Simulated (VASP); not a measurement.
VASP ran on this input.

**KPOINTS**
```
Automatic mesh
0
Gamma
4 4 2
0 0 0
```

**INCAR**
```
SYSTEM = Tc
PREC = Accurate
ENCUT = 400
EDIFF = 1E-6
NELM = 100
ALGO = Normal
LREAL = .FALSE.
LASPH = .TRUE.
ISMEAR = 1
SIGMA = 0.1
GGA = PE
LMAXMIX = 4
LWAVE = .FALSE.
LCHARG = .FALSE.
ISIF = 2
```

File POSCAR:
```
Tc
1
    2.5888890000    -4.4840880270     0.0000000000
    2.5888890000     4.4840880270     0.0000000000
    0.0000000000     0.0000000000     8.2957830000
Tc
2
Direct
  0.3333330000   0.6666670000   0.2500000000
  0.6666670000   0.3333330000   0.7500000000
```

POTCAR, in this order: Tc_pv (PBE.64 set). Program: vasp_std.

What VASP printed:

### standard output
```
 POSCAR found type information on POSCAR Tc
 POSCAR found :  1 types and       2 ions
 Reading from existing POTCAR
 Reading from existing POTCAR
 LDA part: xc-table for (Slater+PW92), standard interpolation
 POSCAR, INCAR and KPOINTS ok, starting setup
 WAVECAR not read
 entering main loop
       N       E                     dE             d eps       ncg     rms          rms(c)
DAV:   1     0.168972027600E+03    0.16897E+03   -0.12141E+04   400   0.970E+02
DAV:   2     0.277612350633E+01   -0.16620E+03   -0.16505E+03   362   0.249E+02
DAV:   3    -0.210896059899E+01   -0.48851E+01   -0.47723E+01   353   0.462E+01
DAV:   4    -0.239112430770E+01   -0.28216E+00   -0.23685E+00   402   0.661E+00
DAV:   5    -0.250421990493E+01   -0.11310E+00   -0.97534E-01   472   0.216E+00    0.937E-01
DAV:   6    -0.251743435104E+01   -0.13214E-01   -0.48275E-01   404   0.314E+00    0.158E+00
DAV:   7    -0.251605107259E+01    0.13833E-02   -0.14483E-01   438   0.133E+00    0.948E-01
DAV:   8    -0.251769922371E+01   -0.16482E-02   -0.32961E-02   447   0.586E-01    0.410E-01
DAV:   9    -0.252957251684E+01   -0.11873E-01   -0.17748E-02   308   0.980E-01    0.894E-02
DAV:  10    -0.253046417202E+01   -0.89166E-03   -0.22823E-03   418   0.151E-01    0.547E-02
DAV:  11    -0.253082768423E+01   -0.36351E-03   -0.15464E-03   354   0.107E-01    0.144E-02
DAV:  12    -0.253087549658E+01   -0.47812E-04   -0.31270E-04   420   0.532E-02    0.481E-03
DAV:  13    -0.253088600879E+01   -0.10512E-04   -0.69353E-05   389   0.125E-02    0.210E-03
DAV:  14    -0.253089004170E+01   -0.40329E-05   -0.30137E-05   241   0.950E-03    0.809E-04
DAV:  15    -0.253089176286E+01   -0.17212E-05   -0.18691E-05   186   0.339E-03    0.958E-04
DAV:  16    -0.253089323760E+01   -0.14747E-05   -0.14174E-05   168   0.377E-03    0.136E-04
DAV:  17    -0.253089389980E+01   -0.66220E-06   -0.67229E-06   176   0.202E-03

 -----------------------------------------------------------------------------
|                                                                             |
|               ----> ADVICE to this user running VASP <----                  |
|                                                                             |
|     Your highest band is occupied at some k-points! Unless you are          |
|     performing a calculation for an insulator or semiconductor, without     |
|     unoccupied bands, you have included TOO FEW BANDS!! Please increase     |
|     the parameter NBANDS in file INCAR to ensure that the highest band      |
|     is unoccupied at all k-points. It is always recommended to include      |
|     a few unoccupied bands to accelerate the convergence of                 |
|     molecular-dynamics runs (even for insulators or semiconductors),        |
|     since the presence of unoccupied bands improves wavefunction            |
|     prediction and helps to suppress 'band-crossings'.                      |
|                                                                             |
 -----------------------------------------------------------------------------

   1 F= -.25308939E+01 E0= -.25199437E+01  d E =-.328505E-01
```

File OUTCAR:
```
------------------------ aborting loop because EDIFF is reached ----------------------------------------
  FORCE on cell =-STRESS in cart. coord.  units (eV):
  Direction    XX          YY          ZZ          XY          YZ          ZX
  --------------------------------------------------------------------------------------
  Total       -4.4793980     -4.4793995     -4.8426196      0.0000000      0.0000000      0.0000000
  in kB      -37.2610675    -37.2610798    -40.2824616      0.0000000      0.0000000      0.0000000
  external PRESSURE =     -38.2682030 kB  Pullay stress =       0.0000000 kB
  volume of cell :      192.61
      direct lattice vectors                 reciprocal lattice vectors
     2.588889000 -4.484088027  0.000000000     0.193133039 -0.111505394  0.000000000
     2.588889000  4.484088027  0.000000000     0.193133039  0.111505394  0.000000000
     0.000000000  0.000000000  8.295783000     0.000000000  0.000000000  0.120543172
 POSITION                                       TOTAL-FORCE (eV/Angst)
 -----------------------------------------------------------------------------------
      2.58889      1.49470      2.07395        -0.000000      0.000000      0.000000
      2.58889     -1.49470      6.22184         0.000000     -0.000000      0.000000
 -----------------------------------------------------------------------------------
    total drift:                               -0.000000      0.001348     -0.000034
  FREE ENERGIE OF THE ION-ELECTRON SYSTEM (eV)
  ---------------------------------------------------
  free  energy   TOTEN  =        -2.5308938998 eV

  energy  without entropy=       -2.4980434379  energy(sigma->0) =       -2.51994375
```
(Selected blocks of OUTCAR.)

Problem. From input and log, find the fault in this run and mend it.

Solution. The cause: the lattice was typed in bohr, and VASP reads ångström. The run ends without an error. Against the sound run (both without spin polarisation), the energy per atom (σ→0) goes up by 9.088 eV/atom; the pressure falls by 5.48 GPa; the volume grows by 570 %. To mend it, correct POSCAR, and correct KPOINTS, since the true, smaller cell needs a denser mesh.
File POSCAR:
```
Tc
1
    1.3700000000    -2.3729100000     0.0000000000
    1.3700000000     2.3729100000     0.0000000000
    0.0000000000     0.0000000000     4.3900000000
Tc
2
Direct
  0.3333330000   0.6666670000   0.2500000000
  0.6666670000   0.3333330000   0.7500000000
```
### KPOINTS
```
Automatic mesh
0
Gamma
12 12 6
0 0 0
```
The mended run (PBE GGA, plane waves, VASP's PBE PAW potentials (set 64)) converges, and its OSZICAR ends with
```
   1 F= -.20695394E+02 E0= -.20695230E+02  d E =-.493229E-03
```

The crystal is elemental Tc in the hcp structure. The cell was not relaxed at this level. The warning that the highest band is occupied came only in the faulty run, with its stretched cell; the mended run has the same number of bands and gives no such warning.
